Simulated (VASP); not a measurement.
# Ba2Bi2I2O3 (a cell with a defect) in VASP: a series of runs, part 2 of 2

VASP 6.6.1. Earlier steps stand in the parts before.

## 3. Single point, PBE

File INCAR:

```
PREC = Accurate
ENCUT = 520
EDIFF = 1E-7
ISMEAR = -1
SIGMA = 0.1
LREAL = F
LASPH = T
NELM = 100
ALGO = Fast
ISIF = 2
LWAVE = F
LCHARG = T
GGA = PE
LELF = T
LVHAR = T
NBANDS = 51
```

File KPOINTS:

```
Automatic mesh
0
Gamma
  3 2 3
```

File POSCAR:

```
Ba2Bi2I2O3
1.0
    6.1733160000      0.0230080000      0.0508620000
    3.0599910000     -7.3926260000      0.0154950000
   -0.0489450000     -0.0082500000     -6.0242210000
O I Bi Ba
3 2 2 2
Direct
    0.2474612004      0.0088545563     -0.0019194892
    0.7747856602      0.9819473412      0.4958573768
    0.7518102643     -0.0011645030      0.9844103544
    0.7549514107      0.4998903755      0.7429496926
    0.2563417313      0.4850842424      0.2544882456
    0.0538361141      0.8622215641      0.7478919408
    0.9524261838      0.1299051642      0.2240153841
    0.3978503774      0.1998146119      0.7716419423
    0.6100635607      0.7930539168      0.2829500152
```

Potentials or basis: VASP PAW PBE potentials, release 64 (O, I, Bi_d, Ba_sv).

The run is started by

```
cat potpaw_PBE.64/O/POTCAR potpaw_PBE.64/I/POTCAR potpaw_PBE.64/Bi_d/POTCAR potpaw_PBE.64/Ba_sv/POTCAR > POTCAR
mpirun -np 1 vasp_std > vasp.out
```

Run time: 6.6 min. Hardware: 1 thread of Intel Xeon Platinum 8375C at 2.90GHz (Ice Lake), shared host; peak memory 0.43 GiB.

The run converged. Its results:

```
Free energy            : -43.2688 eV
Pressure               : -1.1 GPa
Largest force          : 1.948 eV/Å
Band gap on the k mesh : 0.78 eV, indirect (least direct gap 0.85 eV)
```

Forces in eV/Å, atoms in the order of the input:
```
O   -1.186  0.478 -0.251
O   -0.074 -0.417 -0.156
O    1.831  0.429 -0.506
I   -0.081  0.046 -0.171
I   -0.101 -0.081 -0.088
Bi  -0.077 -0.498  0.445
Bi  -0.484  0.431 -0.929
Ba   0.328 -0.581  0.659
Ba  -0.156  0.194  0.998
```

Stress tensor (GPa, compression positive):
```
-1.46 -0.09 -0.40
-0.09 -0.82  0.56
-0.40  0.56 -0.96
```

Levels at points of the mesh, in eV from the valence-band top:
| k point | band 37 | band 38 | band 39 | band 40 | band 41 | band 42 | band 43 | band 44 | band 45 | band 46 |
| --- | --- | --- | --- | --- | --- | --- | --- | --- | --- | --- |
| (0.00, 0.00, 0.00) | -2.44 | -2.30 | -2.08 | -1.95 | -0.42 | 0.97 | 1.53 | 1.83 | 2.10 | 2.90 |
| (0.00, 0.50, 0.00) | -2.45 | -2.25 | -2.12 | -1.93 | -0.50 | 0.95 | 1.34 | 1.83 | 2.17 | 2.82 |

Caveat: the k mesh is coarse (spacing up to 0.42 Å⁻¹), so the values aren't converged; spin-orbit coupling is left out, which as a rule narrows the gap of such compounds by several tenths of an eV. PBE gaps usually lie below the measured ones, often by a third to a half.

## 4. Single point, PBE

File INCAR:

```
ALGO = Fast ; EDIFF = 1E-6
ENCUT = 520 ; GGA = PE
ISIF = 2 ; ISMEAR = -1
LASPH = T ; LCHARG = F
LREAL = F ; LWAVE = F
NBANDS = 51 ; NELM = 100
PREC = Accurate ; SIGMA = 0.1
```

File KPOINTS:

```
k-points
0
Gamma
  3 2 3
```

File POSCAR:

```
Ba2Bi2I2O3
1.0
    6.1733160000      0.0230080000      0.0508620000
    3.0599910000     -7.3926260000      0.0154950000
   -0.0489450000     -0.0082500000     -6.0242210000
O I Bi Ba
3 2 2 2
Direct
    0.2339717356      0.0110692100     -0.0071888485
    0.7794863996      0.9795791482      0.4948051899
    0.7692919746     -0.0055621784      0.9884817543
    0.7542445967      0.4984714144      0.7445965550
    0.2554343147      0.4838670704      0.2556057323
    0.0520319725      0.8635375595      0.7453257383
    0.9537490028      0.1289438003      0.2226141050
    0.3961914195      0.2002673132      0.7736031314
    0.6115637685      0.7925666156      0.2822169333
```

Potentials or basis: VASP PAW PBE potentials, release 64 (O, I, Bi_d, Ba_sv).

The run is started by

```
cat potpaw_PBE.64/O/POTCAR potpaw_PBE.64/I/POTCAR potpaw_PBE.64/Bi_d/POTCAR potpaw_PBE.64/Ba_sv/POTCAR > POTCAR
mpirun -np 1 vasp_std > vasp.out
```

OUTCAR:

```text
EDIFF = 1E-6
   ENCUT = 520
   GGA = PE
   ISIF = 2
   ISMEAR = -1
   LASPH = T
   LREAL = F
   NELM = 100
   PREC = Accurate

 ion  position               nearest neighbor table
   1  0.234  0.011  0.993-   7 2.15   6 2.41   8 2.50   9 2.89
   2  0.779  0.980  0.495-   6 2.17   9 2.46   7 2.51   8 2.91
   3  0.769  0.994  0.988-   6 2.23   7 2.30   8 2.60   9 2.82
   4  0.754  0.498  0.745-   9 3.53   8 3.77   8 3.82   9 3.91
   5  0.255  0.484  0.256-   8 3.59   8 3.76   9 3.81   9 3.88
[... 751 lines left out ...]
  Total       -0.9617393     -1.0815388     -0.8038205      0.0094677      1.4248727     -0.3215276
  in kB       -5.5964185     -6.2935390     -4.6774795      0.0550933      8.2914191     -1.8709882
  external PRESSURE =      -5.5224790 kB  Pullay stress =       0.0000000 kB

 VOLUME and BASIS-vectors are now :
 -----------------------------------------------------------------------------
  energy-cutoff  :      520.00
  volume of cell :      275.33
      direct lattice vectors                 reciprocal lattice vectors
     6.173316000  0.023008000  0.050862000     0.161749558  0.066949202 -0.001405852
     3.059991000 -7.392626000  0.015495000     0.000501886 -0.135061808  0.000180886
    -0.048945000 -0.008250000 -6.024221000     0.001366929  0.000217852 -0.166007970

 POSITION                                       TOTAL-FORCE (eV/Angst)
 -----------------------------------------------------------------------------------
      1.42966     -0.08464     -5.96884        -0.417334      0.573854     -0.026061
      7.78530     -7.22781     -2.92599        -0.382246     -0.550632     -0.114826
      7.74367     -7.34196     -5.90030         0.909925      0.162278     -0.309348
      6.14506     -3.67380     -4.43953        -0.071813      0.014189     -0.146240
      3.04499     -3.57328     -1.51934        -0.093835     -0.063399     -0.084701
      2.92715     -6.38876     -4.47398         0.301815     -0.084512      0.398767
      6.27147     -0.93313     -1.29057        -0.551828      0.131199     -1.204852
      3.02077     -1.47777     -4.63710         0.478722     -0.402948      0.531877
      6.18681     -5.84741     -1.65675        -0.173405      0.219971      0.955384
 -----------------------------------------------------------------------------------
    total drift:                                0.001864      0.000417     -0.000003

  FREE ENERGIE OF THE ION-ELECTRON SYSTEM (eV)
  ---------------------------------------------------
  free  energy   TOTEN  =       -43.4493788624 eV

  energy  without entropy=      -43.4360473003  energy(sigma->0) =      -43.44271308
```

OSZICAR:

```text
N       E                     dE             d eps       ncg     rms          rms(c)
DAV:   1     0.829408094381E+03    0.82941E+03   -0.37740E+04  1020   0.154E+03
DAV:   2     0.664415114183E+02   -0.76297E+03   -0.72721E+03  1138   0.386E+02
DAV:   3    -0.459533642474E+02   -0.11239E+03   -0.11065E+03  1369   0.171E+02
[... 19 lines left out ...]
RMM:  23    -0.434493721886E+02   -0.32794E-05   -0.36255E-05  1058   0.976E-03    0.638E-03
RMM:  24    -0.434493749817E+02   -0.27931E-05   -0.30527E-05   951   0.803E-03    0.598E-03
RMM:  25    -0.434493763804E+02   -0.13987E-05   -0.16318E-05   973   0.723E-03    0.517E-03
RMM:  26    -0.434493782762E+02   -0.18957E-05   -0.20822E-05   874   0.613E-03    0.462E-03
RMM:  27    -0.434493788624E+02   -0.58621E-06   -0.72748E-06   852   0.540E-03
   1 F= -.43449379E+02 E0= -.43442713E+02  d E =-.133316E-01
```

Run time: 5 min. Hardware: 1 thread of Intel Xeon Platinum 8375C at 2.90GHz (Ice Lake), shared host; peak memory 0.44 GiB.

What came out:

```yaml
Free_energy: -43.4494 eV
Pressure: -0.6 GPa
Largest_force: 1.332 eV/Å
Band_gap_on_the_k_mesh: 0.82 eV, indirect (least direct gap 0.90 eV)
```

Forces on the atoms (eV/Å):
```
O   -0.417  0.574 -0.026
O   -0.382 -0.551 -0.115
O    0.910  0.162 -0.309
I   -0.072  0.014 -0.146
I   -0.094 -0.063 -0.085
Bi   0.302 -0.085  0.399
Bi  -0.552  0.131 -1.205
Ba   0.479 -0.403  0.532
Ba  -0.173  0.220  0.955
```

Levels at points of the mesh, in eV from the valence-band top:
| k point | band 38 | band 39 | band 40 | band 41 | band 42 | band 43 | band 44 | band 45 |
| --- | --- | --- | --- | --- | --- | --- | --- | --- |
| (0.00, 0.00, 0.00) | -2.41 | -2.16 | -2.04 | -0.47 | 1.03 | 1.64 | 1.94 | 2.24 |
| (0.00, 0.50, 0.00) | -2.37 | -2.19 | -2.00 | -0.54 | 1.03 | 1.47 | 1.85 | 2.27 |

Caveat: the k mesh is coarse (spacing up to 0.42 Å⁻¹), so the values aren't converged; spin-orbit coupling is left out, which as a rule narrows the gap of such compounds by several tenths of an eV.

## 5. Molecular dynamics, PBE

File INCAR:

```
PREC     = Accurate       # precision mode
ENCUT    = 520            # plane-wave cutoff, eV
EDIFF    = 1E-5           # SCF threshold, eV
ISMEAR   = -1             # smearing method
SIGMA    = 0.1            # smearing width, eV
LREAL    = False          # projectors in reciprocal space
LASPH    = True           # aspherical terms in the spheres
NELM     = 60             # most SCF steps
ALGO     = Normal         # electronic algorithm
ISIF     = 2              # what is computed and relaxed
LWAVE    = False          # write WAVECAR
LCHARG   = False          # write CHGCAR
GGA      = PE             # functional
NBANDS   = 51             # bands
IBRION   = 0              # ionic algorithm
NSW      = 20             # ionic steps
POTIM    = 1.0            # step
TEBEG    = 600.0        
TEEND    = 600.0        
ISYM     = 0            
NELMIN   = 4            
RANDOM_SEED= 39019 0 0    
MDALGO   = 3            
LANGEVIN_GAMMA= 10 10 10 10
```

File KPOINTS:

```
Automatic mesh
0
Gamma
  3 2 3
```

File POSCAR:

```
Ba2Bi2I2O3
1.0
    6.1733160000      0.0230080000      0.0508620000
    3.0599910000     -7.3926260000      0.0154950000
   -0.0489450000     -0.0082500000     -6.0242210000
O I Bi Ba
3 2 2 2
Direct
    0.2594310000      0.0053900000      0.0158470000
    0.7648420000      0.9891210000      0.5018850000
    0.7325250000      0.0037340000      0.9774850000
    0.7552750000      0.5021780000      0.7397280000
    0.2568380000      0.4894380000      0.2527860000
    0.0595180000      0.8591420000      0.7515010000
    0.9473620000      0.1309890000      0.2282660000
    0.4012770000      0.2012750000      0.7654750000
    0.6078610000      0.7928020000      0.2820260000
```

The run is started by

```
cat potpaw_PBE.64/O/POTCAR potpaw_PBE.64/I/POTCAR potpaw_PBE.64/Bi_d/POTCAR potpaw_PBE.64/Ba_sv/POTCAR > POTCAR
mpirun -np 1 vasp_std > vasp.out
```

Run time: 23 min. Hardware: 1 thread of Intel Xeon Platinum 8375C at 2.90GHz (Ice Lake), shared host; peak memory 0.6 GiB.

The path:
```tsv
step	potential energy change (eV)	largest force (eV/Å)	pressure (GPa)	volume (Å³)	temperature (K)
1	0.0000	2.9492	-1.69	275.33	662
2	-0.0100	2.9370	-1.64	275.33	659
3	-0.0259	2.9068	-1.58	275.33	681
4	-0.0472	2.8577	-1.52	275.33	728
5	-0.0721	2.7967	-1.46	275.33	784
6	-0.0997	2.7215	-1.39	275.33	805
7	-0.1280	2.6361	-1.31	275.33	802
8	-0.1592	2.5285	-1.23	275.33	831
9	-0.1895	2.4181	-1.15	275.33	867
10	-0.2222	2.2853	-1.07	275.33	907
11	-0.2544	2.1428	-0.97	275.33	946
12	-0.2838	1.9872	-0.89	275.33	933
13	-0.3080	1.8319	-0.77	275.33	884
14	-0.3274	1.6840	-0.65	275.33	856
15	-0.3419	1.5320	-0.54	275.33	863
16	-0.3526	1.4014	-0.42	275.33	880
17	-0.3600	1.4693	-0.29	275.33	914
18	-0.3643	1.5485	-0.18	275.33	944
19	-0.3629	1.6317	-0.05	275.33	913
20	-0.3595	1.7052	0.07	275.33	888
```

Caveat: the k mesh is coarse (spacing up to 0.42 Å⁻¹), so the values aren't converged; spin-orbit coupling is left out, which moves the levels of the heavy elements.
